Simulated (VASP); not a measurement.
# InSe in VASP: settings compared, part 2 of 2

VASP 6.6.1. The steps go on from the part before.

### 3 Single point, HSE06

This run uses another cell than the first one.

The input, POSCAR:

```
InSe
1.0
    3.9535258729      0.0000000000      0.0000000000
   -1.9767629365      3.4238538405      0.0000000000
    0.0000000000      0.0000000000     50.3000000000
In Se
4 4
Direct
    0.3333333333      0.6666666667      0.4460869735
    0.3333333333      0.6666666667      0.3913586165
    0.6666666667      0.3333333333      0.6086413835
    0.6666666667      0.3333333333      0.5539130265
    0.6666666667      0.3333333333      0.4718318271
    0.6666666667      0.3333333333      0.3655458612
    0.3333333333      0.6666666667      0.6344541388
    0.3333333333      0.6666666667      0.5281681729
```

The input, INCAR.step1:

```
ALGO = Normal
DIPOL = 0.5 0.5 0.500
EDIFF = 1E-5
ENCUT = 520
GGA = PE
IDIPOL = 3
ISIF = 2
ISMEAR = 0
LASPH = T
LCHARG = F
LDIPOL = T
LREAL = F
LUSENCCL = F
LWAVE = T
NBANDS = 48
NELM = 60
PREC = Accurate
SIGMA = 0.01
```

The input, INCAR.step2:

```
ALGO = Normal
DIPOL = 0.5 0.5 0.500
EDIFF = 1E-6
ENCUT = 520
GGA = PE
HFSCREEN = 0.2079
IDIPOL = 3
ISIF = 2
ISMEAR = 0
ISTART = 1
LASPH = T
LCHARG = F
LDIPOL = T
LHFCALC = T
LREAL = F
LUSENCCL = F
LWAVE = F
NBANDS = 48
NELM = 60
PREC = Accurate
PRECFOCK = Fast
SIGMA = 0.01
```

The input, KPOINTS:

```
k-points
0
Gamma
  3 3 1
```

Potentials or basis: VASP PAW PBE potentials, release 64 (In_d, Se).

The run is started by

```
> cat potpaw_PBE.64/In_d/POTCAR potpaw_PBE.64/Se/POTCAR > POTCAR
> cp INCAR.step1 INCAR
> mpirun -np 1 vasp_std > vasp.out
> cp INCAR.step2 INCAR
> mpirun -np 1 vasp_std > vasp.out
```

OUTCAR:

```text
EDIFF = 1E-6
   ENCUT = 520
   GGA = PE
   HFSCREEN = 0.2079
   ISIF = 2
   ISMEAR = 0
   ISTART = 1
   LASPH = T
   LHFCALC = T
   LREAL = F
   NELM = 60
   PREC = Accurate
   PRECFOCK = Fast

 ion  position               nearest neighbor table
   1  0.333  0.667  0.446-   5 2.62   5 2.62   5 2.62   2 2.75
   2  0.333  0.667  0.391-   6 2.63   6 2.63   6 2.63   1 2.75
   3  0.667  0.333  0.609-   7 2.63   7 2.63   7 2.63   4 2.75
   4  0.667  0.333  0.554-   8 2.62   8 2.62   8 2.62   3 2.75
   5  0.667  0.333  0.472-   1 2.62   1 2.62   1 2.62
   6  0.667  0.333  0.366-   2 2.63   2 2.63   2 2.63
   7  0.333  0.667  0.634-   3 2.63   3 2.63   3 2.63
   8  0.333  0.667  0.528-   4 2.62   4 2.62   4 2.62

  LATTYP: Found a hexagonal cell.
 ALAT       =     3.9535258729
 C/A-ratio  =    12.7228204942

  Lattice vectors:

 A1 = (   3.9535258729,   0.0000000000,   0.0000000000)
 A2 = (  -1.9767629365,   3.4238538405,   0.0000000000)
 A3 = (   0.0000000000,   0.0000000000,  50.3000000000)

Analysis of symmetry for initial positions (statically):
=====================================================================
 Subroutine PRICEL returns:
 Original cell was already a primitive cell.

 Routine SETGRP: Setting up the symmetry group for a
 hexagonal supercell.

 Subroutine GETGRP returns: Found 12 space group operations
 (whereof 12 operations were pure point group operations)
 out of a pool of 24 trial point group operations.

The static configuration has the point symmetry D_3d.

Analysis of symmetry for dynamics (positions and initial velocities):
=====================================================================
 Subroutine PRICEL returns:
 Original cell was already a primitive cell.

 Routine SETGRP: Setting up the symmetry group for a
 hexagonal supercell.

 Subroutine GETGRP returns: Found 12 space group operations
[... 129 lines left out ...]
   IVDW    =     0    specifies the selected vdW correction
   LEPSILON=     F    determine dielectric tensor
   LRPA    =     F    only Hartree local field effects (RPA)
 non-spin polarized calculation
 Gauss-broadening in eV      SIGMA  =   0.01
  energy-cutoff  :      520.00
  volume of cell :      680.88
 maximum number of plane-waves:     18493
 NGX is ok and might be reduce to    30
  NGX = 16; NGY = 16; NGZ =210

 number of electron      75.9999985 magnetization

 dipolmoment           0.000000      0.000000      0.000000 electrons x Angstroem

 Free energy of the ion-electron system (eV)
  ---------------------------------------------------
  ext. energy  EPLUGINS =         0.00000000
  ---------------------------------------------------
  free energy    TOTEN  =       -33.66905621 eV

  energy without entropy =      -33.66905621  energy(sigma->0) =      -33.66905621

 E-fermi :  -2.8261     XC(G=0):  -2.6506

 val. band max:       -2.8739705240   @ k =   0.0000   0.0000   0.0000
 cond. band min:      -0.7924744016   @ k =   0.0000   0.0000   0.0000
 fundamental gap:      2.0814961224
 Fermi energy:        -2.8260861437

 k-point     1 :       0.0000    0.0000    0.0000
  band No.  band energies     occupation
      1     -19.0350      2.00000
      2     -19.0344      2.00000
      3     -18.8343      2.00000
      4     -18.8343      2.00000
      5     -18.8339      2.00000
      6     -18.8339      2.00000
[... 142 lines left out ...]
     47       4.5453      0.00000
     48       4.5453      0.00000

------------------------ aborting loop because EDIFF is reached ----------------------------------------

 vacuum level on the upper side and lower side of the slab       (xc-potential included)         0.003         0.003

  FORCE on cell =-STRESS in cart. coord.  units (eV):
  Direction    XX          YY          ZZ          XY          YZ          ZX
  --------------------------------------------------------------------------------------
  -------------------------------------------------------------------------------------
  Total        5.2678015      5.2678015      2.0637829     -0.0000000     -0.0000000     -0.0000000
  in kB       12.3957326     12.3957326      4.8563146     -0.0000000     -0.0000000     -0.0000000
  external PRESSURE =       9.8825933 kB  Pullay stress =       0.0000000 kB

 VOLUME and BASIS-vectors are now :
 -----------------------------------------------------------------------------
  energy-cutoff  :      520.00
  volume of cell :      680.88
      direct lattice vectors                 reciprocal lattice vectors
     3.953525873  0.000000000  0.000000000     0.252938777  0.146034271 -0.000000000
    -1.976762936  3.423853841  0.000000000     0.000000000  0.292068542  0.000000000
     0.000000000  0.000000000 50.300000000     0.000000000 -0.000000000  0.019880716

 POSITION                                       TOTAL-FORCE (eV/Angst)
 -----------------------------------------------------------------------------------
     -0.00000      2.28257     22.43817         0.000000      0.000000      0.134510
     -0.00000      2.28257     19.68534        -0.000000     -0.000000     -0.222354
      1.97676      1.14128     30.61466         0.000000      0.000000      0.222354
      1.97676      1.14128     27.86183         0.000000     -0.000000     -0.134510
      1.97676      1.14128     23.73314         0.000000      0.000000     -0.139928
      1.97676      1.14128     18.38696         0.000000      0.000000     -0.002596
     -0.00000      2.28257     31.91304         0.000000      0.000000      0.002596
     -0.00000      2.28257     26.56686        -0.000000      0.000000      0.139928
 -----------------------------------------------------------------------------------
    total drift:                                0.000000     -0.000000      0.000002

  FREE ENERGIE OF THE ION-ELECTRON SYSTEM (eV)
  ---------------------------------------------------
  free  energy   TOTEN  =       -33.6690562056 eV

  energy  without entropy=      -33.6690562056  energy(sigma->0) =      -33.66905621

 vacuum level on the upper side and lower side of the slab         3.174         3.174
```

OUTCAR.step1:

```text
EDIFF = 1E-5
   ENCUT = 520
   GGA = PE
   ISIF = 2
   ISMEAR = 0
   LASPH = T
   LREAL = F
[... 381 lines left out ...]
     -0.00000      2.28257     31.91304         0.000000     -0.000000      0.336685
     -0.00000      2.28257     26.56686        -0.000000      0.000000     -0.212392
 -----------------------------------------------------------------------------------
    total drift:                                0.000000      0.000000      0.000000

  FREE ENERGIE OF THE ION-ELECTRON SYSTEM (eV)
  ---------------------------------------------------
  free  energy   TOTEN  =       -27.4669028271 eV

  energy  without entropy=      -27.4669028271  energy(sigma->0) =      -27.46690283

 vacuum level on the upper side and lower side of the slab         2.988         2.988
```

Run time: 11 min. Hardware: 1 × NVIDIA H100 80GB with 1 thread of Intel Xeon Platinum 8481C at 2.70GHz (Sapphire Rapids), shared host; peak memory 1.5 GiB.

Results:

| Property | Result |
| --- | --- |
| Free energy | -33.6691 eV |
| Largest force | 0.222 eV/Å |
| Band gap on the k mesh | 2.08 eV |

Forces on the atoms (eV/Å):
```
In   0.000  0.000  0.135
In   0.000  0.000 -0.222
In   0.000  0.000  0.222
In   0.000  0.000 -0.135
Se   0.000  0.000 -0.140
Se   0.000  0.000 -0.003
Se   0.000  0.000  0.003
Se   0.000  0.000  0.140
```

Levels at points of the mesh, in eV from the valence-band top:
| k point | band 36 | band 37 | band 38 | band 39 | band 40 | band 41 |
| --- | --- | --- | --- | --- | --- | --- |
| (0.00, 0.00, 0.00) | -0.71 | -0.71 | 0.00 | 2.08 | 2.83 | 3.59 |

Caveat: the k points lie up to 0.61 Å⁻¹ apart; the PAW data sets were made with another functional, which shifts forces and pressure a little; spin-orbit coupling is left out, which moves the levels of the heavy elements.
